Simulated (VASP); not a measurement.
Computed with PBEsol GGA, VASP's PBE PAW potentials (set 64) (plane waves; VASP).

VASP ran on this input.

### KPOINTS
```
Automatic mesh
0
Gamma
12 12 6
0 0 0
```

POSCAR:
```
TiS2
1
    1.5263733769    -2.6437582993     0.0000000000
    1.5263733769     2.6437582993     0.0000000000
    0.0000000000     0.0000000000     4.9638356493
Ti S
1 2
Direct
  1.0000000000   0.0000000000   0.0000000000
  0.3333330000   0.6666670000   0.2982031920
  0.6666670000   0.3333330000   0.7017968080
```

### INCAR
```
SYSTEM = TiS2
PREC = Accurate
ENCUT = 500
EDIFF = 1E-6
NELM = 100
ALGO = Normal
LREAL = .FALSE.
LASPH = .TRUE.
ISMEAR = 1
SIGMA = 0.1
GGA = PS
LMAXMIX = 4
LWAVE = .FALSE.
LCHARG = .FALSE.
IBRION = 2
ISIF = 3
NSW = 40
EDIFFG = -0.02
PSTRESS = 450
```

POTCAR, in this order: Ti_sv S (PBE.64 set). Program: vasp_std.

What VASP printed:

**OUTCAR**
```
 ion  position               nearest neighbor table
   1  0.000  0.000  0.000-   2 2.30   3 2.30   3 2.30   2 2.30   3 2.30   2 2.30
   2  0.333  0.667  0.298-   1 2.30   1 2.30   1 2.30   3 2.67   3 2.67   3 2.67
   3  0.667  0.333  0.702-   1 2.30   1 2.30   1 2.30   2 2.67   2 2.67   2 2.67
  LATTYP: Found a hexagonal cell.
 ALAT       =     3.0527485371
 C/A-ratio  =     1.6260217928
 Subroutine PRICEL returns:
 Original cell was already a primitive cell.
 Subroutine GETGRP returns: Found 12 space group operations
The static configuration has the point symmetry D_3d.
The dynamic configuration has the point symmetry D_3d.
 Subroutine INISYM returns: Found 12 space group operations
 Subroutine IBZKPT returns following result:
 Found    100 irreducible k-points:

 Following reciprocal coordinates:
            Coordinates               Weight
  0.000000  0.000000  0.000000      1.000000
  0.083333  0.000000  0.000000      6.000000
  0.166667  0.000000  0.000000      6.000000
  0.250000 -0.000000  0.000000      6.000000
  0.333333  0.000000  0.000000      6.000000
  0.416667 -0.000000  0.000000      6.000000
  0.500000 -0.000000  0.000000      3.000000
...
```

OSZICAR:
```
...
DAV:   1     0.204963567774E+03    0.20496E+03   -0.12076E+04  3208   0.157E+03
DAV:   2    -0.263429478279E+01   -0.20760E+03   -0.20543E+03  3432   0.408E+02
DAV:   3    -0.217580200074E+02   -0.19124E+02   -0.18462E+02  4872   0.108E+02
DAV:   4    -0.222744346811E+02   -0.51641E+00   -0.51569E+00  4032   0.181E+01
DAV:   5    -0.222921233394E+02   -0.17689E-01   -0.17688E-01  5032   0.303E+00    0.203E+01
DAV:   6    -0.208007215257E+02    0.14914E+01   -0.23388E+01  4256   0.447E+01    0.103E+01
DAV:   7    -0.203120258432E+02    0.48870E+00   -0.11202E+01  4344   0.257E+01    0.714E+00
DAV:   8    -0.201637176930E+02    0.14831E+00   -0.16176E+00  4240   0.114E+01    0.215E+00
DAV:   9    -0.201637978906E+02   -0.80198E-04   -0.57051E-02  4328   0.248E+00    0.617E-01
DAV:  10    -0.201635616296E+02    0.23626E-03   -0.10056E-02  4192   0.955E-01    0.175E-01
DAV:  11    -0.201636499688E+02   -0.88339E-04   -0.90796E-04  3800   0.291E-01    0.888E-02
DAV:  12    -0.201636091571E+02    0.40812E-04   -0.30812E-04  4264   0.163E-01    0.312E-02
DAV:  13    -0.201636191295E+02   -0.99724E-05   -0.34568E-05  3728   0.638E-02    0.140E-02
DAV:  14    -0.201636173494E+02    0.17801E-05   -0.42093E-06  3592   0.210E-02    0.468E-03
DAV:  15    -0.201636176057E+02   -0.25629E-06   -0.37273E-07  2024   0.531E-03
   1 F= -.89115625E+01 E0= -.89117868E+01  d E =-.891156E+01
       N       E                     dE             d eps       ncg     rms          rms(c)
DAV:   1    -0.233049569354E+02   -0.31413E+01   -0.16134E+02  3376   0.169E+02    0.271E+01
DAV:   2    -0.186963445445E+02    0.46086E+01   -0.23296E+01  4096   0.697E+01    0.786E+00
DAV:   3    -0.178480472704E+02    0.84830E+00   -0.67612E+00  4424   0.180E+01    0.426E+00
DAV:   4    -0.176579516558E+02    0.19010E+00   -0.22133E+00  4664   0.156E+01    0.215E+00
DAV:   5    -0.177199086097E+02   -0.61957E-01   -0.18848E-01  3888   0.441E+00    0.123E+00
DAV:   6    -0.177496974080E+02   -0.29789E-01   -0.49183E-02  5128   0.105E+00    0.816E-01
DAV:   7    -0.177740856324E+02   -0.24388E-01   -0.33602E-02  4608   0.119E+00    0.236E-01
DAV:   8    -0.177784414920E+02   -0.43559E-02   -0.16981E-02  5248   0.668E-01    0.176E-01
DAV:   9    -0.177786742039E+02   -0.23271E-03   -0.90247E-04  3416   0.290E-01    0.536E-02
DAV:  10    -0.177786736113E+02    0.59267E-06   -0.52479E-05  4128   0.579E-02    0.408E-02
DAV:  11    -0.177786729175E+02    0.69371E-06   -0.25502E-05  4032   0.580E-02    0.158E-02
DAV:  12    -0.177786725492E+02    0.36833E-06   -0.57163E-07  2064   0.997E-03
   2 F= -.84566846E+01 E0= -.84564632E+01  d E =0.454878E+00
       N       E                     dE             d eps       ncg     rms          rms(c)
DAV:   1    -0.225635314703E+02   -0.47849E+01   -0.80916E+01  3544   0.137E+02    0.197E+01
DAV:   2    -0.214937552685E+02    0.10698E+01   -0.53304E+01  4056   0.751E+01    0.772E+00
DAV:   3    -0.196592172854E+02    0.18345E+01   -0.11607E+01  4488   0.272E+01    0.314E+00
DAV:   4    -0.195925102037E+02    0.66707E-01   -0.82970E-01  3728   0.689E+00    0.104E+00
DAV:   5    -0.196126440443E+02   -0.20134E-01   -0.20723E-01  4496   0.304E+00    0.971E-01
DAV:   6    -0.196417793120E+02   -0.29135E-01   -0.47408E-02  5152   0.149E+00    0.491E-01
DAV:   7    -0.196538504262E+02   -0.12071E-01   -0.26574E-02  4624   0.989E-01    0.268E-01
DAV:   8    -0.196540616344E+02   -0.21121E-03   -0.61197E-03  4736   0.650E-01    0.103E-01
DAV:   9    -0.196539808047E+02    0.80830E-04   -0.60459E-04  4168   0.237E-01    0.302E-02
DAV:  10    -0.196540049234E+02   -0.24119E-04   -0.14935E-04  4592   0.774E-02    0.173E-02
DAV:  11    -0.196539992593E+02    0.56641E-05   -0.49551E-05  4032   0.649E-02    0.128E-02
DAV:  12    -0.196539993847E+02   -0.12544E-06   -0.13404E-06  2120   0.107E-02
   3 F= -.90256704E+01 E0= -.90259099E+01  d E =-.114108E+00
       N       E                     dE             d eps       ncg     rms          rms(c)
DAV:   1    -0.196287388204E+02    0.25260E-01   -0.29024E-02  3376   0.240E+00    0.347E-01
DAV:   2    -0.196280409146E+02    0.69791E-03   -0.95239E-03  3864   0.111E+00    0.116E-01
DAV:   3    -0.196277467663E+02    0.29415E-03   -0.32911E-03  4168   0.422E-01    0.756E-02
DAV:   4    -0.196276809328E+02    0.65833E-04   -0.54816E-04  3824   0.239E-01    0.217E-02
DAV:   5    -0.196276946779E+02   -0.13745E-04   -0.52751E-05  4072   0.553E-02    0.167E-02
DAV:   6    -0.196277030275E+02   -0.83496E-05   -0.10145E-05  4800   0.186E-02    0.117E-02
DAV:   7    -0.196277096288E+02   -0.66013E-05   -0.74125E-06  4128   0.185E-02    0.247E-03
DAV:   8    -0.196277107066E+02   -0.10777E-05   -0.35953E-06  3376   0.917E-03    0.230E-03
DAV:   9    -0.196277109816E+02   -0.27497E-06   -0.31017E-07  1632   0.521E-03
   4 F= -.90259137E+01 E0= -.90261526E+01  d E =-.114351E+00
       N       E                     dE             d eps       ncg     rms          rms(c)
DAV:   1    -0.195265229510E+02    0.10119E+00   -0.39443E+00  3288   0.203E+01    0.201E+00
DAV:   2    -0.195069551293E+02    0.19568E-01   -0.42460E-01  3768   0.709E+00    0.108E+00
DAV:   3    -0.194978249595E+02    0.91302E-02   -0.85826E-02  4144   0.197E+00    0.603E-01
DAV:   4    -0.194944245747E+02    0.34004E-02   -0.34833E-02  4432   0.177E+00    0.392E-01
DAV:   5    -0.194945991803E+02   -0.17461E-03   -0.39166E-03  3992   0.612E-01    0.146E-01
DAV:   6    -0.194948298692E+02   -0.23069E-03   -0.57259E-04  4984   0.140E-01    0.767E-02
DAV:   7    -0.194949123267E+02   -0.82458E-04   -0.15044E-04  4280   0.885E-02    0.136E-02
DAV:   8    -0.194949149222E+02   -0.25954E-05   -0.26684E-05  4288   0.302E-02    0.143E-02
DAV:   9    -0.194949157024E+02   -0.78026E-06   -0.13584E-06  2296   0.107E-02
   5 F= -.90608247E+01 E0= -.90608780E+01  d E =-.349110E-01
       N       E                     dE             d eps       ncg     rms          rms(c)
DAV:   1    -0.194609544781E+02    0.33960E-01   -0.19031E-01  3288   0.447E+00    0.435E-01
DAV:   2    -0.194600782415E+02    0.87624E-03   -0.20914E-02  3760   0.158E+00    0.255E-01
DAV:   3    -0.194596166805E+02    0.46156E-03   -0.42059E-03  4208   0.439E-01    0.148E-01
DAV:   4    -0.194594483058E+02    0.16837E-03   -0.16764E-03  4496   0.390E-01    0.919E-02
DAV:   5    -0.194594569961E+02   -0.86903E-05   -0.19986E-04  4000   0.137E-01    0.328E-02
DAV:   6    -0.194594695719E+02   -0.12576E-04   -0.33765E-05  5016   0.332E-02    0.161E-02
DAV:   7    -0.194594737580E+02   -0.41861E-05   -0.57631E-06  3696   0.188E-02    0.315E-03
DAV:   8    -0.194594737802E+02   -0.22175E-07   -0.77082E-07  1768   0.616E-03
   6 F= -.90618767E+01 E0= -.90619442E+01  d E =-.359630E-01
       N       E                     dE             d eps       ncg     rms          rms(c)
DAV:   1    -0.194635630994E+02   -0.40893E-02   -0.23917E-03  3256   0.500E-01    0.499E-02
DAV:   2    -0.194635526111E+02    0.10488E-04   -0.27243E-04  3760   0.180E-01    0.293E-02
DAV:   3    -0.194635466704E+02    0.59406E-05   -0.56759E-05  4240   0.516E-02    0.172E-02
DAV:   4    -0.194635442694E+02    0.24010E-05   -0.21549E-05  4400   0.446E-02    0.102E-02
DAV:   5    -0.194635440901E+02    0.17929E-06   -0.23286E-06  2480   0.154E-02
   7 F= -.90618758E+01 E0= -.90619399E+01  d E =-.359622E-01
       N       E                     dE             d eps       ncg     rms          rms(c)
DAV:   1    -0.194660880459E+02   -0.25438E-02   -0.91649E-03  3552   0.119E+00    0.887E-02
DAV:   2    -0.194660331184E+02    0.54927E-04   -0.78265E-04  3616   0.232E-01    0.563E-02
DAV:   3    -0.194660047745E+02    0.28344E-04   -0.23058E-04  4568   0.147E-01    0.274E-02
DAV:   4    -0.194659902594E+02    0.14515E-04   -0.66749E-05  4136   0.624E-02    0.885E-03
DAV:   5    -0.194659896761E+02    0.58333E-06   -0.45219E-06  3448   0.185E-02
   8 F= -.90619317E+01 E0= -.90619976E+01  d E =-.558197E-04
```

### OUTCAR
```
------------------------ aborting loop because EDIFF is reached ----------------------------------------
  FORCE on cell =-STRESS in cart. coord.  units (eV):
  Direction    XX          YY          ZZ          XY          YZ          ZX
  --------------------------------------------------------------------------------------
  Total       10.3887872     10.3888182     10.3835553      0.0000000      0.0000000      0.0000000
  in kB      449.3394997    449.3408430    449.1132084      0.0000000      0.0000000      0.0000000
  external PRESSURE =      -0.7354829 kB  Pullay stress =     450.0000000 kB
  volume of cell :       37.04
      direct lattice vectors                 reciprocal lattice vectors
     1.481092610 -2.565331486  0.000000000     0.337588613 -0.194906585  0.000000000
     1.481092610  2.565331486 -0.000000000     0.337588613  0.194906585 -0.000000000
    -0.000000000  0.000000000  4.874669004     0.000000000  0.000000000  0.205142134
  FREE ENERGIE OF THE ION-ELECTRON SYSTEM (eV)
  ---------------------------------------------------
  free  energy   TOTEN  =       -19.4659896761 eV

  energy  without entropy=      -19.4661873766  energy(sigma->0) =      -19.46605558
  enthalpy is  TOTEN    =        -9.0619316550 eV   P V=       10.4040580211

 reached required accuracy - stopping structural energy minimisation
```
(Selected blocks of OUTCAR.)

File CONTCAR:
```
TiS2
   1.00000000000000
     1.4810926100349704   -2.5653314857803737    0.0000000000000000
     1.4810926100349704    2.5653314857803737   -0.0000000000000000
    -0.0000000000000000    0.0000000000000000    4.8746690039435450
  Ti              S
     1     2
Direct
     0.0000000000000000    0.0000000000000000    0.0000000000000000
     0.3333330000000032    0.6666669999999968    0.3064900562027106
     0.6666669999999968    0.3333330000000032    0.6935099437972894
```

**OUTCAR**
```
 val. band max:       11.2880441939   @ k =   0.3333   0.0000   0.0000

 cond. band min:      11.3112912714   @ k =   0.4167  -0.0000   0.5000


 Fermi energy:        11.3098467106

 k-point     1 :       0.0000    0.0000    0.0000
  band No.  band energies     occupation
      1     -44.8082      2.00000
      2     -21.3719      2.00000
      3     -21.0256      2.00000
      4     -21.0256      2.00000
      5      -5.8681      2.00000
      6      -1.2531      2.00000
      7       3.2641      2.00000
      8       8.8856      2.00000
      9       8.8857      2.00000
     10      11.6255     -0.00008
     11      12.5956     -0.00000
     12      12.5956     -0.00000
     13      12.6540     -0.00000
     14      12.6541     -0.00000
     15      13.2533     -0.00000
     16      14.6540      0.00000

 k-point     2 :       0.0833    0.0000    0.0000
  band No.  band energies     occupation
      1     -44.8028      2.00000
      2     -21.3625      2.00000
      3     -21.0658      2.00000
      4     -21.0341      2.00000
      5      -5.7279      2.00000
      6      -1.2205      2.00000
      7       3.4222      2.00000
      8       8.5410      2.00000
      9       8.9007      2.00000
     10      11.1948      2.06906
     11      11.7995     -0.00000
     12      11.8156     -0.00000
     13      12.5302     -0.00000
     14      13.0967     -0.00000
     15      13.1293     -0.00000
     16      14.9578      0.00000

 k-point     3 :       0.1667    0.0000    0.0000
  band No.  band energies     occupation
      1     -44.7880      2.00000
      2     -21.3368      2.00000
      3     -21.1744      2.00000
      4     -21.0573      2.00000
      5      -5.3160      2.00000
      6      -1.1338      2.00000
      7       3.8685      2.00000
      8       7.6376      2.00000
      9       8.9187      2.00000
     10       9.5846      2.00000
     11      10.9384      2.00000
     12      11.4164     -0.06134
     13      11.7033     -0.00000
...
```

Energy and stress use the plane-wave basis of the starting cell. Without a dispersion term in the relaxation, distances and binding between the weakly bound layers, chains or molecules are unreliable, and so is what depends on them.

The compound is TiS2 in the 1T layered structure. This run relaxes it under an external pressure of 45 GPa. Symmetry was kept, so distortions that lower it aren't found.
